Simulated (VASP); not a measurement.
Calculation: LDA (Ceperley-Alder, Perdew-Zunger), VASP's LDA PAW potentials (set 64) (plane waves; VASP).

A VASP calculation is set up with these files.

**POSCAR**
```
HfS2
1
    1.7804108619    -3.0837618676     0.0000000000
    1.7804108619     3.0837618676    -0.0000000000
    0.0000000000    -0.0000000000     5.6826763627
Hf S
1 2
Direct
  0.0000000000   0.0000000000   0.0000000000
  0.3333330000   0.6666670000   0.2531653091
  0.6666670000   0.3333330000   0.7468346909
```

**KPOINTS**
```
Automatic mesh
0
Gamma
7 7 4
0 0 0
```

### INCAR
```
ALGO = Normal
EDIFF = 1E-6
EDIFFG = -0.02
ENCUT = 400
IBRION = 2
ISIF = 3
ISMEAR = 0
LASPH = T
LCHARG = F
LMAXMIX = 6
LREAL = F
LWAVE = F
NELM = 100
NSW = 60
PREC = Accurate
SIGMA = 0.05
SYSTEM = HfS2
```

POTCAR, in this order: Hf_pv S (LDA.64 set). Program: vasp_std.

Output of the run:

**OSZICAR**
```
       N       E                     dE             d eps       ncg     rms          rms(c)
DAV:   1     0.772542012839E+02    0.77254E+02   -0.96924E+03   864   0.107E+03
DAV:   2    -0.221428166227E+02   -0.99397E+02   -0.97607E+02  1085   0.231E+02
DAV:   3    -0.265079835441E+02   -0.43652E+01   -0.43572E+01  1190   0.454E+01
DAV:   4    -0.265544000149E+02   -0.46416E-01   -0.46407E-01  1130   0.556E+00
DAV:   5    -0.265553494217E+02   -0.94941E-03   -0.94933E-03  1205   0.696E-01    0.550E+01
DAV:   6    -0.250083991200E+02    0.15470E+01   -0.52070E+00   987   0.114E+01    0.397E+01
DAV:   7    -0.249234747000E+02    0.84924E-01   -0.15613E+00  1141   0.790E+00    0.325E+00
DAV:   8    -0.248746988762E+02    0.48776E-01   -0.21353E-01  1022   0.307E+00    0.190E+00
DAV:   9    -0.248707291502E+02    0.39697E-02   -0.36376E-02  1120   0.119E+00    0.736E-01
DAV:  10    -0.248708142548E+02   -0.85105E-04   -0.29679E-03  1134   0.339E-01    0.289E-01
DAV:  11    -0.248708965256E+02   -0.82271E-04   -0.59149E-04  1106   0.152E-01    0.500E-01
DAV:  12    -0.248708103543E+02    0.86171E-04   -0.34461E-04  1071   0.111E-01    0.509E-02
DAV:  13    -0.248708116800E+02   -0.13256E-05   -0.18491E-05  1195   0.307E-02    0.497E-03
DAV:  14    -0.248708116878E+02   -0.78276E-08   -0.35933E-07   791   0.443E-03
   1 F= -.24870812E+02 E0= -.24870812E+02  d E =-.248708E+02
       N       E                     dE             d eps       ncg     rms          rms(c)
DAV:   1    -0.248710399651E+02   -0.22829E-03   -0.85617E-03   910   0.662E-01    0.127E-01
DAV:   2    -0.248709496105E+02    0.90355E-04   -0.63910E-04  1148   0.147E-01    0.603E-02
DAV:   3    -0.248709348836E+02    0.14727E-04   -0.40639E-05  1113   0.437E-02    0.371E-02
DAV:   4    -0.248709255284E+02    0.93553E-05   -0.13436E-05  1229   0.267E-02    0.137E-02
DAV:   5    -0.248709242010E+02    0.13274E-05   -0.16392E-06   763   0.981E-03    0.951E-03
DAV:   6    -0.248709240747E+02    0.12629E-06   -0.55035E-07   651   0.577E-03
   2 F= -.24870924E+02 E0= -.24870924E+02  d E =-.112387E-03
```

File OUTCAR:
```
------------------------ aborting loop because EDIFF is reached ----------------------------------------
  FORCE on cell =-STRESS in cart. coord.  units (eV):
  Direction    XX          YY          ZZ          XY          YZ          ZX
  --------------------------------------------------------------------------------------
  Total       -0.0177128     -0.0177128     -0.0052680      0.0000000      0.0000000     -0.0000000
  in kB       -0.4551515     -0.4551515     -0.1353670      0.0000000      0.0000000     -0.0000000
  external PRESSURE =      -0.3485567 kB  Pullay stress =       0.0000000 kB
  volume of cell :       62.35
      direct lattice vectors                 reciprocal lattice vectors
     1.779225250 -3.081708329 -0.000000000     0.281021192 -0.162247671  0.000000000
     1.779225250  3.081708329  0.000000000     0.281021192  0.162247671  0.000000000
     0.000000000  0.000000000  5.685757279     0.000000000 -0.000000000  0.175878067
  FREE ENERGIE OF THE ION-ELECTRON SYSTEM (eV)
  ---------------------------------------------------
  free  energy   TOTEN  =       -24.8709240747 eV

  energy  without entropy=      -24.8709240747  energy(sigma->0) =      -24.87092407

 reached required accuracy - stopping structural energy minimisation
```
(Selected blocks of OUTCAR.)

**CONTCAR**
```
HfS2
   1.00000000000000
     1.7792252504669939   -3.0817083287666591   -0.0000000000000000
     1.7792252504669939    3.0817083287666591    0.0000000000000000
     0.0000000000000000    0.0000000000000000    5.6857572788270598
  Hf              S
     1     2
Direct
     1.0000000000000000    0.0000000000000000    0.0000000000000000
     0.3333330000000032    0.6666669999999968    0.2534166905132661
     0.6666669999999968    0.3333330000000032    0.7465833094867339
```

**OUTCAR**
```
 val. band max:        4.0107341158   @ k =   0.0000   0.0000   0.0000

 cond. band min:       4.6986311504   @ k =   0.4286   0.0000   0.5000


 Fermi energy:         4.2605821706

 k-point     1 :       0.0000    0.0000    0.0000
  band No.  band energies     occupation
      1     -26.6274      2.00000
      2     -26.4972      2.00000
      3     -26.4972      2.00000
      4      -9.5151      2.00000
      5      -7.5132      2.00000
      6      -1.3736      2.00000
      7       0.9634      2.00000
      8       0.9635      2.00000
      9       3.8508      2.00000
     10       3.8508      2.00000
     11       4.0107      2.00000
     12       5.7032      0.00000
     13       5.7032      0.00000
     14       6.2573      0.00000
     15       9.2099      0.00000

 k-point     2 :       0.1429    0.0000    0.0000
  band No.  band energies     occupation
      1     -26.6179      2.00000
      2     -26.5456      2.00000
      3     -26.5079      2.00000
      4      -9.2558      2.00000
      5      -7.5631      2.00000
      6      -1.0520      2.00000
      7       0.7119      2.00000
      8       1.0939      2.00000
      9       2.4538      2.00000
     10       3.2840      2.00000
     11       3.9040      2.00000
     12       5.6245      0.00000
     13       6.3573      0.00000
     14       6.6367      0.00000
     15       8.8531      0.00000

 k-point     3 :       0.2857   -0.0000    0.0000
  band No.  band energies     occupation
      1     -26.6529      2.00000
      2     -26.5960      2.00000
      3     -26.5321      2.00000
      4      -8.6160      2.00000
      5      -7.6646      2.00000
      6      -0.3338      2.00000
      7       0.3301      2.00000
      8       0.7555      2.00000
      9       1.2974      2.00000
     10       2.6558      2.00000
     11       3.0284      2.00000
     12       5.1645      0.00000
     13       7.1880      0.00000
     14       7.4135      0.00000
     15       9.7793      0.00000
...
```

Unless said otherwise, spin-orbit coupling is left out, though it shifts the bands of the heavy elements here.

The compound is HfS2 in the 1T layered structure. This run relaxes it. Symmetry was kept, so distortions that lower it aren't found. The start is the result of an earlier pass.
